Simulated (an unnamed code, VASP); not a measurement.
# Si32O65 (start site: O_i (4-fold void)) in two plane-wave programs, part 2 of 2

Aim: how closely do two programs agree when they are given the same cell, functional and k mesh? Of the first pair: The structure shown is the start of the unnamed-code relaxation below; VASP solves that cell, so the two are compared at the walk's first step.

VASP 6.6.1 and the unnamed code.

So far: Starting point; the unnamed code: relaxation, r2SCAN.

### 3. VASP: single point, r2SCAN, start cell, pair 1

Level of this step: r2SCAN, spin-polarised from a ferromagnetic start; plane waves and PAW (Si, O) (VASP).

The same cell, functional and mesh now go to VASP, with its own data sets.

Lines of VASP's logs that name or quote its potential files are left out.

INCAR

```
SYSTEM = Si32O65
PREC = Accurate
ENCUT = 580
EDIFF = 1E-06
NELM = 200
ISMEAR = 0
SIGMA = 0.01
LREAL = Auto
ALGO = Normal
METAGGA = R2SCAN
LASPH = .TRUE.
NELECT = 517
NBANDS = 326
ISPIN = 2
MAGMOM = -0 -0 -0 -0 -0 -0 -0 -0 -0 -0 -0 -0 -0 -0 0 -0 -0 -0 -0 -0 0 -0 -0 -0 0 0 -0 -0 0 0 -0 0 0 0 0 0 -0 0.01 0 0 0 0 0 0 0 -0 0 0 -0 0 0.21 -0 0 0 0.03 0 0 0 0 0 0 0 0 0 0 -0 0 0 0 0 0 0 0 -0 -0 0.15 0 -0 0.01 -0 0 0.01 0.01 0.01 0 0 0.04 0 0.01 0 0 0 0 0.01 0 0 0.31
LORBIT = 11
LWAVE = .FALSE.
LCHARG = .FALSE.
ISIF = 2
ISYM = 0
NUPDOWN = 1
GGA_COMPAT = .FALSE.
LMIXTAU = .TRUE.
```

POSCAR

```
Si32O65
1.0
    0.0000000000      8.3695907132      5.3368094992
    8.3695907132      0.0000000000      5.3368094992
    8.3695907132      8.3695907132      0.0000000000
Si O
32 65
Direct
    0.9982966357      0.0057406079      0.9971584586
    0.2527701953      0.2485386861      0.2529538174
[... 3 atom lines left out ...]
    0.2448635745      0.2459290986      0.7540323436
[... 1 atom line left out ...]
    0.3749900165      0.3687981964      0.8774613111
[... 2 atom lines left out ...]
    0.1306461502      0.6275274366      0.1222664560
[... 1 atom line left out ...]
    0.0044121658      0.5049361631      0.4954233869
[... 3 atom lines left out ...]
    0.4967083752      0.0036905992      0.0021720531
[... 2 atom lines left out ...]
    0.8774999033      0.3788561651      0.3748504636
[... 1 atom line left out ...]
    0.7440510239      0.2473469266      0.7545944212
    0.6240107026      0.1219248607      0.6306925869
[... 2 atom lines left out ...]
    0.7542040494      0.7487495413      0.2455849829
[... 1 atom line left out ...]
    0.8709969553      0.8794359581      0.3747368395
    0.5012685718      0.4989567503      0.4958255856
[... 1 atom line left out ...]
    0.6257468897      0.6297395580      0.6250387651
[... 4 atom lines left out ...]
    0.2471809012      0.2473898720      0.0962219125
    0.0241800614      0.2189131201      0.3756300506
[... 4 atom lines left out ...]
    0.2549028137      0.2499128445      0.8980160482
[... 3 atom lines left out ...]
    0.2839221788      0.4732599917      0.6199385068
[... 1 atom line left out ...]
    0.4662233654      0.2748302549      0.6295518421
    0.9971324614      0.5052195526      0.1512677463
[... 1 atom line left out ...]
    0.0013556571      0.4967009066      0.3513347075
[... 1 atom line left out ...]
    0.0280991581      0.7237479896      0.3781240512
[... 3 atom lines left out ...]
    0.0061313322      0.4991660745      0.6503000499
[... 5 atom lines left out ...]
    0.2230500319      0.5245063500      0.8728704634
    0.4771673406      0.7759602070      0.6218566517
[... 1 atom line left out ...]
    0.7438871598      0.2497750650      0.4072264765
[... 6 atom lines left out ...]
    0.5010153931      0.0011439964      0.6560820483
    0.7461982158      0.2542034288      0.9041889385
    0.5028489683      0.9963314879      0.8500205313
    0.7512013619      0.2483003068      0.5932364231
    0.5296961227      0.2162823501      0.8759170552
    0.7794834320      0.4690222531      0.6293027804
    0.7162569984      0.0283762887      0.8793984473
    0.9675144997      0.2752928370      0.6311703654
[... 1 atom line left out ...]
    0.7559899170      0.7494623577      0.3992536703
    0.4946896966      0.5005504372      0.3514848946
    0.7553840641      0.7474391117      0.0962027392
    0.5280555467      0.7207891050      0.3714261912
    0.7727622643      0.9685528419      0.1306127344
    0.7280196450      0.5302735357      0.3712510738
    0.9723309814      0.7843129463      0.1221586196
    0.4963439712      0.4945111456      0.6576821133
[... 1 atom line left out ...]
    0.5044076842      0.5015813811      0.8468788228
    0.7507019587      0.7521236530      0.5915712044
[... 1 atom line left out ...]
    0.7731878839      0.9733691183      0.6290796107
    0.7200041094      0.5333093171      0.8717166158
[... 1 atom line left out ...]
    0.6914613858      0.4399936532      0.5563001067
```

KPOINTS

```
Points of the shifted mesh
1
Reciprocal
 0.2500000000  0.2500000000  0.2500000000 1
```

PAW data sets: Si and O (PBE family, release 64).

Command:

```console
$ export OMP_NUM_THREADS=3
$ mpirun -np 1 vasp_std
```

Numbers of over 12 decimals in the logs are rounded to 6 here.

The program printed:

```text
[banner, memory and clock lines left out]
running    1 mpi-ranks, on    1 nodes
[...]
Offloading initialized ...    1 GPUs detected
[...]
|                                                                             |
|               ----> ADVICE to this user running VASP <----                  |
|                                                                             |
|     You enforced a specific xc type in the INCAR file but a different       |
|     [... a line on the potential file left out ...]
|     I HOPE YOU KNOW WHAT YOU ARE DOING!                                     |
|                                                                             |

 LDA part: xc-table for (None), standard interpolation
 POSCAR, INCAR and KPOINTS ok, starting setup
[...]
entering main loop
       N       E                     dE             d eps       ncg     rms          rms(c)
DAV:   1     0.289825373813E+04    0.28983E+04   -0.31886E+05  1304   0.175E+03
DAV:   2    -0.967677979820E+03   -0.38659E+04   -0.37743E+04  1540   0.377E+02
DAV:   3    -0.116450714997E+04   -0.19683E+03   -0.19553E+03  1584   0.858E+01
DAV:   4    -0.116694681199E+04   -0.24397E+01   -0.24302E+01  1536   0.104E+01
DAV:   5    -0.116698442264E+04   -0.37611E-01   -0.37541E-01  1520   0.117E+00BRMIX: very serious problems
 the old and the new charge density differ
 old charge density:   518.00000 new  517.00000
    0.725E+01
DAV:   6    -0.935788803728E+03    0.23120E+03   -0.17090E+02  1480   0.233E+01    0.393E+01
DAV:   7    -0.938859711833E+03   -0.30709E+01   -0.31595E+01  1504   0.109E+01    0.147E+01
DAV:   8    -0.939548098928E+03   -0.68839E+00   -0.27836E+00  1488   0.400E+00    0.491E+00
DAV:   9    -0.939668174829E+03   -0.12008E+00   -0.59136E-01  1504   0.174E+00    0.177E+00
[...]
DAV:  19    -0.939776255209E+03   -0.82146E-05   -0.16523E-04  1504   0.211E-02    0.141E-02
DAV:  20    -0.939776257525E+03   -0.23153E-05   -0.26735E-05  1528   0.118E-02    0.793E-03
DAV:  21    -0.939776258012E+03   -0.48787E-06   -0.46098E-06   976   0.434E-03
   1 F= -.93977626E+03 E0= -.93977626E+03  d E =-.860330E-28  mag=     1.0000
```

OUTCAR, selected parts (step 3):

```text
  Total       26.3021342     20.0328757     11.4542834     -5.4636918     -0.9113625      0.1062876
  in kB       56.3613560     42.9273166     24.5447361    -11.7078362     -1.9529071      0.2277576
  external PRESSURE =      41.2778029 kB  Pullay stress =       0.0000000 kB

 POSITION                                       TOTAL-FORCE (eV/Angst)
 -----------------------------------------------------------------------------------
      8.39385     16.70114      5.35836         0.426554      1.049350     -1.646032
      4.19729      4.23270      2.67539         0.223773     -1.212676      0.571359
      2.11838      2.08430      1.37615        -0.520860     -0.497195     -2.128198
      6.24590      6.24441      4.02373         1.849254      0.925879     -0.873296
      4.16884      4.20547      0.04264        -0.197406     -1.158826     -1.908973
      8.36927      8.36035      2.61927        -0.248090     -0.291042      2.757748
      6.26953      6.28000      1.28487         1.327366      0.356720      2.547906
     10.43068     10.48251      3.96946         1.288906     -0.885017      0.388928
      4.15409      8.37661      7.96638         1.029025     -0.489262      2.623492
      8.37307      4.20512      5.38236         0.385069     -0.600949     -1.593842
[...]
7.58680      9.16043      9.37487        -0.917435      1.110898     -0.185088
      9.64339      9.65873      5.28800         6.254633     -2.916596     -1.157009
     13.86345     13.86595      7.97735        -0.825697     -1.128177      1.199108
[...]
-----------------------------------------------------------------------------------
    total drift:                                0.024151     -0.006172      0.004119

  FREE ENERGIE OF THE ION-ELECTRON SYSTEM (eV)
  ---------------------------------------------------
  free  energy   TOTEN  =      -939.7762580124 eV

  energy  without entropy=     -939.7762580124  energy(sigma->0) =     -939.77625801

 magnetization (x)
# of ion       s       p       d       tot
------------------------------------------
    1       -0.000  -0.000   0.000  -0.000
    2        0.000   0.000   0.000   0.000
    3       -0.000   0.000   0.000   0.000
    4        0.000   0.000   0.000   0.000
    5        0.000  -0.000   0.000  -0.000
    6       -0.000  -0.000   0.000  -0.000
    7        0.000   0.000   0.000   0.000
    8        0.001   0.002   0.000   0.003
    9        0.000   0.001   0.000   0.001
   10        0.000   0.000   0.000   0.000
   11        0.000   0.000   0.000   0.000
   12        0.000   0.000   0.000   0.000
   13        0.001   0.002   0.000   0.003
[...]
--------------------------------------------------
tot          0.034   0.848   0.000   0.882

[... 3 further parts left out ...]
[key lines of the parts left out:]
E-fermi :   8.6736
```

The run ends at a pressure of 4.13 GPa, with forces up to 7.7 eV/Å.

### 4. Comparison

Known differences besides the potentials themselves: VASP starts from the moments at which the unnamed code ended; VASP keeps PBE cores, the unnamed code makes them for the functional; fixed occupations in the unnamed code, narrow Gaussian smearing in VASP; the cutoff is 500 eV in the unnamed code and 580 eV in VASP (PREC = Accurate, projectors in real space). Total energies have different zeros and are not compared.

Forces on 7 of the 97 atoms, those with the largest forces and the largest differences (eV/Å; atoms numbered as in POSCAR):

```tsv
atom	unnamed code x, y, z	VASP x, y, z
Si20	-4.337, 0.311, 0.085	-4.373, 0.292, 0.082
Si22	-0.418, 3.398, 0.785	-0.421, 3.411, 0.794
O76	-4.819, 5.412, -2.596	-4.765, 5.406, -2.592
O78	3.113, 2.931, 0.205	3.111, 2.909, 0.238
O87	-2.729, -3.906, -0.429	-2.766, -3.982, -0.360
O89	6.319, -2.921, -1.183	6.255, -2.917, -1.157
O97	0.727, -1.149, 4.767	0.810, -1.042, 4.647
```

The forces differ by 23 meV/Å r.m.s., which is 1.8 % of the r.m.s. force of 1.270 eV/Å (both taken over all components). Moments aren't recorded for both runs of this pair, so they may hold unlike magnetic states. The cell carries a charge of +1 e against a uniform background, so its pressure also hangs on how the neutralising background is counted, and in a defect's cell a gap may be the spacing between its levels.

### 5. The unnamed code: relaxation, r2SCAN

This run makes the geometry at which the two programs are then compared.

The structure compared here is the end of the unnamed-code relaxation.

This is the run of step 2 again, met here at its other cell.

### 6. VASP: single point, r2SCAN, relaxed atoms in a fixed cell, pair 2

The same cell, functional and mesh now go to VASP, with its own data sets.

INCAR is that of step 3.

POSCAR

```
Si32O65
1.0
    0.0000000000      8.3695907100      5.3368095000
    8.3695907100      0.0000000000      5.3368095000
    8.3695907100      8.3695907100      0.0000000000
Si O
32 65
Direct
    0.0017386259      0.0003022690      0.9996614017
    0.2580411355      0.2474424344      0.2472392606
[... 3 atom lines left out ...]
    0.2493489806      0.2478241794      0.7521994046
[... 1 atom line left out ...]
    0.3750505014      0.3750595102      0.8746011539
[... 2 atom lines left out ...]
    0.1262582849      0.6256120741      0.1248363675
[... 1 atom line left out ...]
    0.0015807154      0.4981576384      0.5060564851
[... 3 atom lines left out ...]
    0.4992226501      0.0009839724      0.0009894524
[... 2 atom lines left out ...]
    0.8998897273      0.3477925143      0.3770037826
[... 1 atom line left out ...]
    0.7513972101      0.2473718029      0.7554659900
    0.6242617771      0.1229811308      0.6277013657
[... 2 atom lines left out ...]
    0.7411302474      0.7704354555      0.2412055592
[... 1 atom line left out ...]
    0.8741890190      0.8746368354      0.3751895082
    0.4795515230      0.5081192837      0.5035093053
[... 1 atom line left out ...]
    0.6236230942      0.6259696094      0.6249029034
[... 4 atom lines left out ...]
    0.2519483421      0.2485502476      0.0971492994
    0.0384096942      0.2109622838      0.3746328789
[... 4 atom lines left out ...]
    0.2496897867      0.2501556462      0.9035644250
[... 3 atom lines left out ...]
    0.2692045761      0.4716860070      0.6304659219
[... 1 atom line left out ...]
    0.4727652653      0.2837327085      0.6227299157
    0.9993519761      0.4951222921      0.1605426028
[... 1 atom line left out ...]
    0.0242617201      0.4890934920      0.3455906983
[... 1 atom line left out ...]
    0.0259955131      0.7199805560      0.3761200221
[... 3 atom lines left out ...]
    0.9984819179      0.4999722763      0.6563857943
[... 5 atom lines left out ...]
    0.2207212482      0.5276103358      0.8770606607
    0.4706290272      0.7787794485      0.6260405401
[... 1 atom line left out ...]
    0.7537522272      0.2499708476      0.4056882942
[... 3 atom lines left out ...]
    0.7762783872      0.4731487399      0.1284416075
[... 2 atom lines left out ...]
    0.4993289698      0.0011862333      0.6538923065
    0.7494174838      0.2511685608      0.9051113637
    0.4995407387      0.9997869608      0.8478269812
    0.7609201707      0.2247386303      0.6089215718
    0.5294069696      0.2233906688      0.8725449862
    0.7799164885      0.4695734306      0.6294909664
    0.7209539927      0.0270875156      0.8799858419
    0.9735909037      0.2760641063      0.6290677464
[... 1 atom line left out ...]
    0.7456283509      0.7511965294      0.4018657196
    0.4920355711      0.5045860761      0.3480464610
    0.7447628852      0.7575865847      0.0949451980
    0.5181054627      0.7312506701      0.3751923455
[... 1 atom line left out ...]
    0.7005099179      0.5503033629      0.3491120700
    0.9657978369      0.7768772296      0.1294657961
    0.4990365376      0.5036992522      0.6488424243
[... 1 atom line left out ...]
    0.5000992034      0.5000403053      0.8454726786
    0.7494494983      0.7492015987      0.5961840045
[... 1 atom line left out ...]
    0.7790783893      0.9684184733      0.6243244826
    0.7206628338      0.5287194210      0.8754360046
[... 1 atom line left out ...]
    0.7736808141      0.4797020753      0.4352707394
```

KPOINTS is that of step 3.

The program printed:

```text
[banner, memory and clock lines left out]
running    1 mpi-ranks, on    1 nodes
[...]
Offloading initialized ...    1 GPUs detected
[...]
[... a notice as in an earlier step ...]

 LDA part: xc-table for (None), standard interpolation
 POSCAR, INCAR and KPOINTS ok, starting setup
[...]
entering main loop
       N       E                     dE             d eps       ncg     rms          rms(c)
DAV:   1     0.289183932359E+04    0.28918E+04   -0.31888E+05  1304   0.175E+03
DAV:   2    -0.977367582851E+03   -0.38692E+04   -0.37826E+04  1540   0.377E+02
DAV:   3    -0.117249206259E+04   -0.19512E+03   -0.19385E+03  1584   0.855E+01
DAV:   4    -0.117488634989E+04   -0.23943E+01   -0.23851E+01  1536   0.103E+01
DAV:   5    -0.117492271022E+04   -0.36360E-01   -0.36297E-01  1520   0.115E+00BRMIX: very serious problems
 the old and the new charge density differ
 old charge density:   518.00000 new  517.00000
    0.722E+01
DAV:   6    -0.944645578732E+03    0.23028E+03   -0.17036E+02  1480   0.234E+01    0.394E+01
DAV:   7    -0.947917149725E+03   -0.32716E+01   -0.31957E+01  1504   0.106E+01    0.150E+01
DAV:   8    -0.948618666978E+03   -0.70152E+00   -0.52022E+00  1600   0.616E+00    0.671E+00
DAV:   9    -0.948666179409E+03   -0.47512E-01   -0.10315E+00  1480   0.253E+00    0.301E+00
[...]
DAV:  17    -0.948641416660E+03    0.53148E-06   -0.34762E-05  1528   0.137E-02    0.204E-02
DAV:  18    -0.948641418169E+03   -0.15093E-05   -0.85612E-06  1496   0.678E-03    0.762E-03
DAV:  19    -0.948641418267E+03   -0.97671E-07   -0.15263E-06   896   0.381E-03
   1 F= -.94864142E+03 E0= -.94864142E+03  d E =-.128126E-54  mag=     1.0000
```

Hardware: 1 × NVIDIA H100 80GB HBM3 (shared with other runs) with 1 MPI rank × 3 threads of AMD EPYC 7R13 (Zen 3), shared host.

Parts of OUTCAR (step 6):

```text
  Total        3.0838541     15.1659815      4.7521858    -15.0888440     -0.7503188      0.0110662
  in kB        6.6082166     32.4983242     10.1831903    -32.3330306     -1.6078158      0.0237132
  external PRESSURE =      16.4299103 kB  Pullay stress =       0.0000000 kB

 POSITION                                       TOTAL-FORCE (eV/Angst)
 -----------------------------------------------------------------------------------
      8.36929      8.38131      0.01089         0.012945     -0.011087     -0.005826
      4.14028      4.22899      2.69767         0.007560     -0.013999     -0.030583
      2.09187      2.10306      1.33121         0.006489     -0.004087      0.001677
      6.28173      6.27405      3.99682        -0.002424     -0.000672      0.002282
     12.50971      4.22988      5.29963         0.013448     -0.008988      0.033711
      8.36979      8.38255      2.65332         0.012011     -0.014617      0.007951
      6.27940      6.29907      1.33130         0.002775     -0.008108     -0.002803
     10.45915     10.45907      4.00319         0.005556     -0.001316      0.001993
      4.20073      8.37386      7.99632        -0.004591     -0.001865      0.000046
      8.38667      4.18462      5.33072        -0.010373     -0.001353      0.005245
[...]
7.58572      9.16691      9.30032        -0.013283      0.016172     -0.002028
      9.64630      9.60728      5.35141        -0.006432     -0.017068     -0.004220
     13.84139     13.82786      8.00185        -0.018987     -0.020927      0.006242
[...]
-----------------------------------------------------------------------------------
    total drift:                               -0.012767      0.002006     -0.004561

  FREE ENERGIE OF THE ION-ELECTRON SYSTEM (eV)
  ---------------------------------------------------
  free  energy   TOTEN  =      -948.6414182671 eV

  energy  without entropy=     -948.6414182671  energy(sigma->0) =     -948.64141827

 magnetization (x)
# of ion       s       p       d       tot
------------------------------------------
    1       -0.000  -0.000   0.000  -0.000
    2       -0.000  -0.000   0.000  -0.000
    3       -0.000  -0.000   0.000  -0.000
    4       -0.000  -0.000   0.000  -0.000
    5       -0.000  -0.000   0.000  -0.000
    6       -0.000  -0.000   0.000  -0.000
    7       -0.000  -0.000   0.000  -0.000
    8       -0.000  -0.000   0.000  -0.000
    9       -0.000  -0.000   0.000  -0.000
   10       -0.000  -0.000   0.000  -0.000
   11       -0.001  -0.002   0.000  -0.003
   12       -0.000  -0.000   0.000  -0.000
   13       -0.001  -0.002   0.000  -0.003
[...]
--------------------------------------------------
tot          0.016   0.892   0.000   0.907

[... 1 part as in an earlier step ...]

[... 2 further parts left out ...]
[key lines of the parts left out:]
E-fermi :   7.8898
```

The run ends at a pressure of 1.64 GPa, with forces up to 0.57 eV/Å.

### 7. Side by side

What differs besides the data sets and the points named for the pairs above, as far as they apply: site moments are counted in spheres of each program's own size. Total energies have different zeros and are not compared.

The two programs side by side:

```tsv
quantity	unnamed code	VASP	difference
total moment, fixed by the input (μB)	1.00	1.00	0.00
moment on O97 (μB)	0.31	0.39	-0.09
moment on O51 (μB)	0.21	0.21	0.00
moment on O76 (μB)	0.15	0.15	0.00
```

Forces on 7 of the 97 atoms, those with the largest forces and the largest differences (eV/Å; atoms numbered as in POSCAR):

```tsv
atom	unnamed code x, y, z	VASP x, y, z
Si5	0.007, -0.007, 0.005	0.013, -0.009, 0.034
Si20	-0.009, 0.016, 0.008	-0.037, 0.047, 0.010
Si29	-0.002, -0.007, -0.002	-0.019, -0.016, 0.035
O38	0.004, -0.006, 0.001	0.027, -0.027, -0.004
O46	0.006, -0.005, 0.000	0.033, -0.028, -0.022
O87	-0.003, -0.015, 0.003	-0.007, -0.555, -0.004
O97	-0.002, 0.019, 0.001	0.058, 0.565, 0.007
```

The forces differ by 47 meV/Å r.m.s., where the r.m.s. force is 0.004 eV/Å in the unnamed code and 0.048 eV/Å in VASP: the atoms lie near their places of rest in the unnamed code, so a percentage would say little (all taken over all components). The cell carries a charge of +1 e against a uniform background, so its pressure also hangs on how the neutralising background is counted, and in a defect's cell a gap may be the spacing between its levels.

### 8. What came out

- r.m.s. force difference (single point, r2SCAN, start cell, pair 1): 1.8 % of the r.m.s. force
- r.m.s. force difference (single point, r2SCAN, relaxed atoms in a fixed cell, pair 2): 47 meV/Å

**Reading.** The r.m.s. force difference is 47 meV/Å (single point, r2SCAN, relaxed atoms in a fixed cell, pair 2), beyond the 12 meV/Å picked in this series as the mark of a large difference. What causes the difference of the single point, r2SCAN, relaxed atoms in a fixed cell, pair 2 pair stays open here. Such differences can come from data sets, numerical settings and the points named under the comparisons, not from the functional's error against experiment.

[Lines on the potential files, build, host, timing and source positions are cut from VASP's logs without a mark.]

[Logs are printed without paths, hosts, clocks, repeated set-up lines and the standing remarks that a program may print on its own settings, such as how far it seeks lower states.]

[Hosts, paths, dates, database ids (printed as entryN), source tags and the programs' standing remarks are cut or masked in the printed files.]

[VASP runs that did not converge can be left out without a line of their own.]
